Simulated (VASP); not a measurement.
# HfZn (F-43m) in VASP: further runs

One crystal, HfZn, is run at these levels: r2SCAN; tasks: single point, relaxation of cell and atoms.

Program: VASP 6.6.1. These are calculated values, not measurements. Logs are shortened: lines on timing, memory, paths and dates and some standing lists are left out, and cuts for length are marked.

### 1 The crystal as given

The structure is cubic, space group F-43m (No. 216). The conventional cell has a = 5.297 Å, b = 5.297 Å, c = 5.297 Å, α = 90.00°, β = 90.00°, γ = 90.00°. Around Hf (site symmetry -43m) lie 4 Zn at 2.29 Å. Zn (site symmetry -43m) is surrounded by 4 Hf at 2.29 Å.

The cell was built by a generator and needn't be a form met in nature.

### 2 Single point, r2SCAN

The input, POSCAR:

```
HfZn
1.0
    0.0000000000      2.6487228537      2.6487228537
    2.6487228537      0.0000000000      2.6487228537
    2.6487228537      2.6487228537      0.0000000000
Hf Zn
1 1
Direct
    0.0000000000      0.0000000000      0.0000000000
    0.7500000000      0.7500000000      0.7500000000
```

The input, INCAR.step1:

```
SYSTEM = HfZn
PREC = Accurate
ENCUT = 520
ISMEAR = 0
SIGMA = 0.1
LREAL = .False.
LASPH = .True.
NELM = 80
NBANDS = 18
GGA = PE
ALGO = Normal
EDIFF = 1E-4
LWAVE = .True.
LCHARG = .False.
```

The input, INCAR.step2:

```
SYSTEM = HfZn
PREC = Accurate
ENCUT = 520
EDIFF = 1E-6
ISMEAR = 0
SIGMA = 0.1
LREAL = .False.
LASPH = .True.
NELM = 80
ALGO = Normal
ISIF = 2
LWAVE = .False.
LCHARG = .True.
METAGGA = R2SCAN
LMIXTAU = .True.
LELF = .True.
LVHAR = .True.
NBANDS = 18
ISTART = 1
```

The input, KPOINTS:

```
Automatic mesh
0
Gamma
  6 6 6
  0 0 0
```

Potentials or basis: VASP PAW PBE potentials, release 64 (Hf_pv, Zn).

Launch:

```sh
$ cat potpaw_PBE.64/Hf_pv/POTCAR potpaw_PBE.64/Zn/POTCAR > POTCAR
$ cp INCAR.step1 INCAR
$ mpirun -np 1 vasp_std > vasp.out
$ cp INCAR.step2 INCAR
$ mpirun -np 1 vasp_std > vasp.out
```

OUTCAR:

```text
SYSTEM = HfZn
   PREC = Accurate
   ENCUT = 520
   EDIFF = 1E-6
   ISMEAR = 0
   LREAL = .False.
   LASPH = .True.
   NELM = 80
   ISIF = 2
   METAGGA = R2SCAN
   ISTART = 1

 ion  position               nearest neighbor table
   1  0.000  0.000  0.000-   2 2.29   2 2.29   2 2.29   2 2.29
   2  0.750  0.750  0.750-   1 2.29   1 2.29   1 2.29   1 2.29

  LATTYP: Found a face centered cubic cell.
 ALAT       =     5.2974457074

  Lattice vectors:

 A1 = (   0.0000000000,   2.6487228537,   2.6487228537)
 A2 = (   2.6487228537,   0.0000000000,   2.6487228537)
 A3 = (   2.6487228537,   2.6487228537,   0.0000000000)

Analysis of symmetry for initial positions (statically):
=====================================================================
 Subroutine PRICEL returns:
 Original cell was already a primitive cell.

 Routine SETGRP: Setting up the symmetry group for a
 face centered cubic supercell.

 Subroutine GETGRP returns: Found 24 space group operations
 (whereof 24 operations were pure point group operations)
 out of a pool of 48 trial point group operations.

The static configuration has the point symmetry T_d .

Analysis of symmetry for dynamics (positions and initial velocities):
=====================================================================
 Subroutine PRICEL returns:
 Original cell was already a primitive cell.

 Routine SETGRP: Setting up the symmetry group for a
 face centered cubic supercell.

 Subroutine GETGRP returns: Found 24 space group operations
 (whereof 24 operations were pure point group operations)
 out of a pool of 48 trial point group operations.

The dynamic configuration has the point symmetry T_d .

 Subroutine INISYM returns: Found 24 space group operations
 (whereof 24 operations are pure point group operations),
 and found     1 'primitive' translations

----------------------------------------------------------------------------------------

                                     Primitive cell

  volume of cell :      37.1655

  direct lattice vectors                    reciprocal lattice vectors
     0.000000000  2.648722854  2.648722854    -0.188770222  0.188770222  0.188770222
     2.648722854  0.000000000  2.648722854     0.188770222 -0.188770222  0.188770222
     2.648722854  2.648722854  0.000000000     0.188770222  0.188770222 -0.188770222

  length of vectors
     3.745859783  3.745859783  3.745859783     0.326959615  0.326959615  0.326959615

  position of ions in fractional coordinates (direct lattice)
     0.000000000  0.000000000  0.000000000
     0.750000000  0.750000000  0.750000000

  ion indices of the primitive-cell ions
   primitive index   ion index
                 1           1
                 2           2

----------------------------------------------------------------------------------------

 KPOINTS: Automatic mesh

Automatic generation of k-mesh.
 Grid dimensions read from file:
 generate k-points for:    6    6    6

 Generating k-lattice:

  Cartesian coordinates                     Fractional coordinates (reciprocal lattice)
    -0.031461704  0.031461704  0.031461704     0.166666667  0.000000000  0.000000000
     0.031461704 -0.031461704  0.031461704     0.000000000  0.166666667  0.000000000
     0.031461704  0.031461704 -0.031461704     0.000000000  0.000000000  0.166666667

  Length of vectors
     0.054493269  0.054493269  0.054493269

  Shift w.r.t. Gamma in fractional coordinates (k-lattice)
     0.000000000  0.000000000  0.000000000

 Subroutine IBZKPT returns following result:
 ===========================================

 Found     16 irreducible k-points:

 Following reciprocal coordinates:
            Coordinates               Weight
  0.000000  0.000000  0.000000      1.000000
  0.166667  0.000000  0.000000      8.000000
  0.333333  0.000000  0.000000      8.000000
  0.500000  0.000000  0.000000      4.000000
  0.166667  0.166667  0.000000      6.000000
  0.333333  0.166667  0.000000     24.000000
[... 8 lines left out ...]
 -0.333333  0.333333  0.166667     24.000000
 -0.333333  0.500000  0.166667     12.000000
   k-points           NKPTS =     16   k-points in BZ     NKDIM =     16   number of bands    NBANDS=     18
   number of dos      NEDOS =    301   number of ions     NIONS =      2
   total plane-waves  NPLWV =  21952
   dimension x,y,z NGX =    28 NGY =   28 NGZ =   28
   dimension x,y,z NGXF=    56 NGYF=   56 NGZF=   56
   ions per type =               1   1
   NGX,Y,Z   is equivalent  to a cutoff of  12.43, 12.43, 12.43 a.u.
   NGXF,Y,Z  is equivalent  to a cutoff of  24.85, 24.85, 24.85 a.u.
 SYSTEM =  HfZn
   PREC   = accura    normal or accurate (medium, high low for compatibility)
   ISTART =      1    job   : 0-new  1-cont  2-samecut
   ICHARG =      0    charge: 1-file 2-atom 10-const
   ISPIN  =      1    spin polarized calculation?
   LNONCOLLINEAR =      F non collinear calculations
   LSORBIT =      F    spin-orbit coupling
   LASPH  =      T    aspherical Exc in radial PAW
   ENCUT  =  520.0 eV  38.22 Ry    6.18 a.u.   6.96  6.96  6.96*2*pi/ulx,y,z
   NELM   =     80;   NELMIN=  2; NELMDL=  0     # of ELM steps
   EDIFF  = 0.1E-05   stopping-criterion for ELM
   LREAL  =      F    real-space projection
[... 7 lines left out ...]
   TEBEG  =    0.0;   TEEND  =   0.0 temperature during run
   PSTRESS=    0.0 pullay stress
   NELECT =      22.0000    total number of electrons
   NUPDOWN=      -1.0000    fix difference up-down
   EMIN   =  10.00;   EMAX   =-10.00  energy-range for DOS
   EFERMI =   0.00;   METHOD = LEGACY
   ISMEAR =     0;   SIGMA  =   0.10  broadening in eV -4-tet -1-fermi 0-gaus
   EFERMI_NEDOS =   21; number of points for ismear=-14 and -15
   IALGO  =     38    algorithm
   IMIX   =      4    mixing-type and parameters
     AMIX     =   0.40;   BMIX     =  1.00
     AMIX_MAG =   1.60;   BMIX_MAG =  1.00
  volume/ion in A,a.u.               =      18.58       125.40
  Fermi-wavevector in a.u.,A,eV,Ry     =   1.374577  2.597575 25.707706  1.889463
  Thomas-Fermi vector in A             =   2.499991
   LORBIT       =      0    0 simple, 1 ext, 2 COOP (PROOUT), +10 PAW based schemes
   METAGGA = R2SCAN    functional components
   LHFCALC =     F    Hartree Fock is set to
   AEXX    =    0.0000 exact exchange contribution
   IVDW    =     0    specifies the selected vdW correction
   LEPSILON=     F    determine dielectric tensor
   LRPA    =     F    only Hartree local field effects (RPA)
 non-spin polarized calculation
 Gauss-broadening in eV      SIGMA  =   0.10
  energy-cutoff  :      520.00
  volume of cell :       37.17
 maximum number of plane-waves:      1018
   NGX = 13   NGY = 13   NGZ = 13

 number of electron      22.0000013 magnetization

 Free energy of the ion-electron system (eV)
  ---------------------------------------------------
  ext. energy  EPLUGINS =         0.00000000
  ---------------------------------------------------
  free energy    TOTEN  =       -49.94716229 eV

  energy without entropy =      -49.93209491  energy(sigma->0) =      -49.93962860

 E-fermi :   3.5967     XC(G=0): -12.1065

 val. band max:        3.5416641618   @ k =   0.5000   0.3333   0.0000
 cond. band min:       3.6249837578   @ k =  -0.1667   0.1667   0.0000
 fundamental gap:      0.0833195960
 Fermi energy:         3.5966844535

 k-point     1 :       0.0000    0.0000    0.0000
  band No.  band energies     occupation
      1     -28.1085      2.00000
      2     -28.1085      2.00000
      3     -28.1085      2.00000
      4      -5.3826      2.00000
      5      -5.3826      2.00000
      6      -5.2325      2.00000
[... 10 lines left out ...]
     17      14.6974      0.00000
     18      14.6974      0.00000

 k-point     2 :       0.1667    0.0000    0.0000
  band No.  band energies     occupation
      1     -28.1508      2.00000
      2     -28.1135      2.00000
      3     -28.1135      2.00000
      4      -5.4089      2.00000
      5      -5.4089      2.00000
      6      -5.2976      2.00000
[... 10 lines left out ...]
     17      15.6338      0.00000
     18      15.6338      0.00000

 k-point     3 :       0.3333    0.0000    0.0000
  band No.  band energies     occupation
      1     -28.2338      2.00000
      2     -28.1234      2.00000
      3     -28.1234      2.00000
      4      -5.3997      2.00000
      5      -5.3974      2.00000
      6      -5.3974      2.00000
[... 10 lines left out ...]
     17      14.1547      0.00000
     18      14.1547      0.00000

 k-point     4 :       0.5000    0.0000    0.0000
  band No.  band energies     occupation
      1     -28.2746      2.00000
      2     -28.1284      2.00000
      3     -28.1284      2.00000
      4      -5.4493      2.00000
      5      -5.3355      2.00000
      6      -5.3354      2.00000
[... 10 lines left out ...]
     17      12.4678      0.00000
     18      12.4678      0.00000

 k-point     5 :       0.1667    0.1667    0.0000
  band No.  band energies     occupation
      1     -28.1515      2.00000
      2     -28.1218      2.00000
      3     -28.1217      2.00000
      4      -5.4926      2.00000
      5      -5.3354      2.00000
      6      -5.2536      2.00000
[... 10 lines left out ...]
     17      14.2785      0.00000
     18      14.2785      0.00000

 k-point     6 :       0.3333    0.1667    0.0000
  band No.  band energies     occupation
      1     -28.2119      2.00000
      2     -28.1353      2.00000
      3     -28.1333      2.00000
      4      -5.5196      2.00000
      5      -5.3538      2.00000
      6      -5.3100      2.00000
[... 10 lines left out ...]
     17      13.7431      0.00000
     18      14.8856      0.00000

 k-point     7 :       0.5000    0.1667    0.0000
  band No.  band energies     occupation
      1     -28.2579      2.00000
      2     -28.1536      2.00000
      3     -28.1366      2.00000
      4      -5.4977      2.00000
      5      -5.4144      2.00000
      6      -5.3522      2.00000
[... 10 lines left out ...]
     17      12.2694      0.00000
     18      13.5808      0.00000

 k-point     8 :      -0.3333    0.1667    0.0000
  band No.  band energies     occupation
      1     -28.2444      2.00000
      2     -28.1586      2.00000
      3     -28.1284      2.00000
      4      -5.4611      2.00000
      5      -5.4427      2.00000
      6      -5.3371      2.00000
[... 10 lines left out ...]
     17      13.4363      0.00000
     18      13.7782      0.00000

 k-point     9 :      -0.1667    0.1667    0.0000
  band No.  band energies     occupation
      1     -28.1912      2.00000
      2     -28.1386      2.00000
      3     -28.1169      2.00000
      4      -5.4697      2.00000
      5      -5.3670      2.00000
      6      -5.3314      2.00000
[... 10 lines left out ...]
     17      14.1026      0.00000
     18      15.3723      0.00000

 k-point    10 :       0.3333    0.3333    0.0000
  band No.  band energies     occupation
      1     -28.2343      2.00000
      2     -28.1481      2.00000
      3     -28.1481      2.00000
      4      -5.5781      2.00000
      5      -5.3019      2.00000
      6      -5.3019      2.00000
[... 10 lines left out ...]
     17      10.9908      0.00000
     18      15.0488      0.00000

 k-point    11 :       0.5000    0.3333    0.0000
  band No.  band energies     occupation
      1     -28.2545      2.00000
      2     -28.1731      2.00000
      3     -28.1530      2.00000
      4      -5.5566      2.00000
      5      -5.4329      2.00000
      6      -5.3426      2.00000
[... 10 lines left out ...]
     17      10.7426      0.00000
     18      15.7219      0.00000

 k-point    12 :      -0.3333    0.3333    0.0000
  band No.  band energies     occupation
      1     -28.2282      2.00000
      2     -28.2099      2.00000
      3     -28.1432      2.00000
      4      -5.5636      2.00000
      5      -5.4100      2.00000
      6      -5.3938      2.00000
[... 10 lines left out ...]
     17      11.7810      0.00000
     18      15.2955      0.00000

 k-point    13 :       0.5000    0.5000    0.0000
  band No.  band energies     occupation
      1     -28.2741      2.00000
      2     -28.1611      2.00000
      3     -28.1611      2.00000
      4      -5.5225      2.00000
      5      -5.4408      2.00000
      6      -5.3287      2.00000
[... 10 lines left out ...]
     17       8.4489      0.00000
     18      15.6304      0.00000

 k-point    14 :       0.5000    0.3333    0.1667
  band No.  band energies     occupation
      1     -28.2347      2.00000
      2     -28.1720      2.00000
      3     -28.1411      2.00000
      4      -5.5241      2.00000
      5      -5.4521      2.00000
      6      -5.3259      2.00000
[... 10 lines left out ...]
     17      12.9089      0.00000
     18      15.2678      0.00000

 k-point    15 :      -0.3333    0.3333    0.1667
  band No.  band energies     occupation
      1     -28.2384      2.00000
      2     -28.1939      2.00000
      3     -28.1491      2.00000
      4      -5.5413      2.00000
      5      -5.4823      2.00000
      6      -5.3549      2.00000
[... 10 lines left out ...]
     17      11.7386      0.00000
     18      15.4599      0.00000

 k-point    16 :      -0.3333    0.5000    0.1667
  band No.  band energies     occupation
      1     -28.2472      2.00000
      2     -28.1884      2.00000
      3     -28.1619      2.00000
      4      -5.5359      2.00000
      5      -5.5205      2.00000
      6      -5.3377      2.00000
[... 10 lines left out ...]
     17      10.9543      0.00000
     18      15.6309      0.00000

------------------------ aborting loop because EDIFF is reached ----------------------------------------

  FORCE on cell =-STRESS in cart. coord.  units (eV):
  Direction    XX          YY          ZZ          XY          YZ          ZX
  --------------------------------------------------------------------------------------
  -------------------------------------------------------------------------------------
  Total        9.3320921      9.3320921      9.3320921      0.0000000      0.0000000     -0.0000000
  in kB      402.3000113    402.3000113    402.3000113      0.0000000      0.0000000     -0.0000000
  external PRESSURE =     402.3000113 kB  Pullay stress =       0.0000000 kB

 VOLUME and BASIS-vectors are now :
 -----------------------------------------------------------------------------
  energy-cutoff  :      520.00
  volume of cell :       37.17
      direct lattice vectors                 reciprocal lattice vectors
     0.000000000  2.648722854  2.648722854    -0.188770222  0.188770222  0.188770222
     2.648722854  0.000000000  2.648722854     0.188770222 -0.188770222  0.188770222
     2.648722854  2.648722854  0.000000000     0.188770222  0.188770222 -0.188770222

 POSITION                                       TOTAL-FORCE (eV/Angst)
 -----------------------------------------------------------------------------------
      0.00000      0.00000      0.00000         0.000000      0.000000      0.000000
      3.97308      3.97308      3.97308        -0.000000     -0.000000     -0.000000
 -----------------------------------------------------------------------------------
    total drift:                                0.000013      0.000013      0.000013

  FREE ENERGIE OF THE ION-ELECTRON SYSTEM (eV)
  ---------------------------------------------------
  free  energy   TOTEN  =       -49.9471622944 eV

  energy  without entropy=      -49.9320949067  energy(sigma->0) =      -49.93962860
```

Run time: 33 s. Hardware: 1 thread of Intel Xeon Platinum 8375C at 2.90GHz (Ice Lake), shared host; peak memory 0.17 GiB.

What came out:

```
Free energy            : -49.9472 eV
Pressure               : 40.2 GPa
Band gap on the k mesh : none (metal or under the smearing width)
```

Caveat: the pressure on the cell as given is tens of GPa; the PAW data sets were made with another functional, which shifts forces and pressure a little. Spin-orbit coupling is left out, which matters for the levels of Hf.

### 3 Single point, r2SCAN

This run uses another cell than the first one, of 26.24 Å³/atom, 1.412 times its volume.

The input, POSCAR:

```
HfZn
1.0
    0.0000000000      2.9716927206      2.9716927206
    2.9716927206      0.0000000000      2.9716927206
    2.9716927206      2.9716927206      0.0000000000
Hf Zn
1 1
Direct
    0.0000000000      0.0000000000      0.0000000000
    0.7500000000      0.7500000000      0.7500000000
```

The input, INCAR.step1:

```
PREC = Accurate ; ENCUT = 520
ISMEAR = 0 ; SIGMA = 0.1
LREAL = F ; LASPH = T
NELM = 80 ; NBANDS = 18
GGA = PE ; ALGO = Normal
EDIFF = 1E-4 ; LWAVE = T
LCHARG = F
```

The input, INCAR.step2:

```
PREC = Accurate ; ENCUT = 520
EDIFF = 1E-7 ; ISMEAR = 0
SIGMA = 0.1 ; LREAL = F
LASPH = T ; NELM = 80
ALGO = Normal ; ISIF = 2
LWAVE = F ; LCHARG = F
METAGGA = R2SCAN ; LMIXTAU = T
NBANDS = 18 ; ISTART = 1
```

The input, KPOINTS:

```
Automatic mesh
0
Gamma
  6 6 6
```

Potentials or basis: VASP PAW PBE potentials, release 64 (Hf_pv, Zn).

Launch:

```sh
$ cat potpaw_PBE.64/Hf_pv/POTCAR potpaw_PBE.64/Zn/POTCAR > POTCAR
$ cp INCAR.step1 INCAR
$ mpirun -np 1 vasp_std > vasp.out
$ cp INCAR.step2 INCAR
$ mpirun -np 1 vasp_std > vasp.out
```

It took 46 s on 1 thread of Intel Xeon Platinum 8375C at 2.90GHz (Ice Lake), shared host; peak memory 0.19 GiB.

Results (log left out):

```yaml
Free_energy: -51.3581 eV
Pressure: -0.2 GPa
Band_gap_on_the_k_mesh: none (metal or under the smearing width)
```

Levels at points of the mesh, in eV from the Fermi level:
```
           k point  band 8  band 9  band 10  band 11  band 12  band 13  band 14  band 15
(0.00, 0.00, 0.00)   -7.79   -7.28    -0.41    -0.41    -0.41     2.17     2.17     6.96
(0.50, 0.00, 0.00)   -7.77   -5.06    -2.16    -0.03    -0.03     2.60     2.61     2.61
(0.50, 0.50, 0.00)   -7.71   -4.01    -2.66     0.35     1.58     1.58     2.65     2.73
```

Caveat: the PAW data sets were made with another functional, which shifts forces and pressure a little.

(Part 1 of 2 ends here.)
